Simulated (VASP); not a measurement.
```
Mn3As
1.0
    0.00000     3.03558     3.03558
    3.03558     0.00000     3.03558
    3.03558     3.03558     0.00000
As Mn
1 3
Direct
  0.00000   0.00000   0.00000
  0.50000   0.50000   0.50000
  0.25000   0.25000   0.25000
  0.75000   0.75000   0.75000
```
Starting moments (μB, in the order of the record's atoms As Mn Mn Mn): 0.0 4.0 4.0 4.0.

These are PBE GGA, VASP's PBE PAW potentials (set 64) (plane waves; VASP 6.6.1) values and carry that method's errors. Numerical set-up: 300 eV cut-off, 5×5×5 Γ-centred mesh, Gaussian smearing of 0.20 eV, potentials As Mn_pv.

At this cut-off the stress carries a Pulay error, which pulls relaxed volumes low. Energy and stress use the plane-wave basis of the starting cell. The moments were started parallel, and other spin orders were not tried in this run.

Problem. The ions, cell shape and volume are relaxed. Predict the relaxed structure.

Solution. 
```
Mn3As
1.0
    0.00000     2.85365     2.85365
    2.85365     0.00000     2.85365
    2.85365     2.85365     0.00000
As Mn
1 3
Direct
  0.00000   0.00000   0.00000
  0.50000   0.50000   0.50000
  0.25000   0.25000   0.25000
  0.75000   0.75000   0.75000
```
Space group Fm-3m (225), at a tolerance of 0.03 Å. The cell ends with 2.04 μB, on the sites 0.04 2.50 -0.29 -0.29 μB.

Problem. How do energy and volume change from the first to the last step?

Solution. The energy (σ→0) changes by -302.6 meV/atom and the volume by -16.9 %, in 5 ionic steps. From step 1 to step 2 the energy falls by much more than the pressures and the volume change account for, so the magnetic state most likely switched there. The energy change is then not that of the compression alone.

```json
[
 {"step": "1", "E(σ→0) (eV)": "-30.8431", "max force (eV/Å)": "0.000", "pressure (GPa)": "-11.23", "volume (Å³)": "55.94"},
 {"step": "2", "E(σ→0) (eV)": "-32.0062", "max force (eV/Å)": "0.000", "pressure (GPa)": "-7.30", "volume (Å³)": "48.38"},
 {"step": "3", "E(σ→0) (eV)": "-31.1674", "max force (eV/Å)": "0.000", "pressure (GPa)": "49.40", "volume (Å³)": "39.70"},
 {"step": "4", "E(σ→0) (eV)": "-32.0498", "max force (eV/Å)": "0.000", "pressure (GPa)": "-2.08", "volume (Å³)": "46.98"},
 {"step": "5", "E(σ→0) (eV)": "-32.0536", "max force (eV/Å)": "0.000", "pressure (GPa)": "0.01", "volume (Å³)": "46.48"}
]
```

The structure was generated: Mn3As was put into an ordered model structure, which need not be its known phase. This run relaxes it. Symmetry was kept, so distortions that lower it aren't found. The k-mesh is coarse (spacing up to 0.38 per Å, 2π included), so the numbers may not be converged in it. The run is one of a series of settings (EDIFFG = -0.01, IBRION = 2, ISIF = 3, NSW = 50 against the base run), some of them coarse on purpose.
